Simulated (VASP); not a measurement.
Input of a VASP 6.6.1 run:

File INCAR:

```
PREC = Accurate
ENCUT = 520
EDIFF = 1E-6
ISMEAR = 0
SIGMA = 0.03
LREAL = F
LASPH = T
NELM = 100
ALGO = Fast
ISIF = 2
LWAVE = F
LCHARG = T
LDIPOL = T
IDIPOL = 3
DIPOL = 0.5 0.5 0.500
GGA = PE
LVHAR = T
LVACPOTAV = T
KPAR = 8
```

Contents of KPOINTS:

```
Automatic mesh
0
Gamma
  8 8 1
```

File POSCAR:

```
Si5Br                                   
1.0
    3.8668983000      0.0000000000      0.0000000000
   -1.9334491000      3.3488322000      0.0000000000
    0.0000000000      0.0000000000     31.9185258000
  Si              Br            
    10     2
Direct
     1.0000000000000000    0.0000000000000000    0.2900807056287548
     0.6666669999999968    0.3333330000000032    0.3142245935643953
     0.6666669999999968    0.3333330000000032    0.3885375254557653
     0.3333330000000032    0.6666669999999968    0.4133451011003354
     0.3333330000000032    0.6666669999999968    0.4875907101894225
     0.0000000000000000    0.0000000000000000    0.5124124398105755
     0.0000000000000000    1.0000000000000000    0.5866548988996646
     0.6666669999999968    0.3333330000000032    0.6114624745442350
     0.6666669999999968    0.3333330000000032    0.6857754064356045
     0.3333330000000032    0.6666669999999968    0.7099192943712450
     0.3333330000000032    0.6666669999999968    0.7801946593273306
     0.0000000000000000    0.0000000000000000    0.2198053406726693
```

Potentials or basis: VASP PAW PBE potentials, release 64 (Si, Br).

Launch:

```bash
$ cat potpaw_PBE.64/Si/POTCAR potpaw_PBE.64/Br/POTCAR > POTCAR
$ mpirun -np 8 vasp_std > vasp.out
```

What does it give for the ionisation potential of the upper face?

5.35 eV.

Estimate the band gap on the k mesh.

0.81 eV, indirect (least direct gap 1.47 eV).

Estimate the largest force.

0.008 eV/Å.

Forces in eV/Å, atoms in the order of the input:
```
Si   0.000  0.000  0.004
Si   0.000  0.000  0.006
Si   0.000  0.000  0.006
Si   0.000  0.000  0.007
Si   0.000  0.000  0.008
Si   0.000  0.000 -0.008
Si   0.000  0.000 -0.007
Si   0.000  0.000 -0.006
Si   0.000  0.000 -0.006
Si   0.000  0.000 -0.004
Br   0.000  0.000 -0.006
Br   0.000  0.000  0.006
```

Expect the measured gap to be larger: semilocal functionals such as PBE lack the derivative discontinuity.

The VASP run behind this took 2.1 min (wall time) on 8 MPI ranks of Intel Xeon Platinum 8488C (Sapphire Rapids). The host was shared with other jobs, which can slow a run.
